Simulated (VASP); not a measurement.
LiTaO₃ (space group R3c): the band gap from VASP (plane waves, PAW) at several levels of theory. Gaps are without spin-orbit coupling. Each level names its cell: its own relaxed one, PBE's, or the starting one. A gap is the smallest over the k-mesh and a band path; hybrids may have named points in place of the path, and GW has the mesh alone.

```tsv
level	band gap (eV)
PBEsol (own cell)	3.70
r2SCAN (own cell)	4.29
```

The cell of the PBEsol (own cell) run:

```
LiTaO3
1.0
    2.57160     1.48472     4.59431
   -2.57160     1.48472     4.59431
    0.00000    -2.96943     4.59431
Li Ta O
2 2 6
Direct
  0.71720   0.71720   0.71720
  0.21720   0.21720   0.21720
  0.00139   0.00139   0.00139
  0.50139   0.50139   0.50139
  0.77503   0.38318   0.13501
  0.13501   0.77503   0.38318
  0.38318   0.13501   0.77503
  0.63501   0.88318   0.27503
  0.88318   0.27503   0.63501
  0.27503   0.63501   0.88318
```

Only levels that ran to the end are used. Left out are those held back, those with too coarse a band path, GW runs whose mesh misses a band edge, hybrids' fits of cells that aren't cubic and levels without matching references; a question may draw on a part of the rest.

The structure comes from a computed database's LiTaO3 entry (R3c); how it stands against other phases isn't given here.
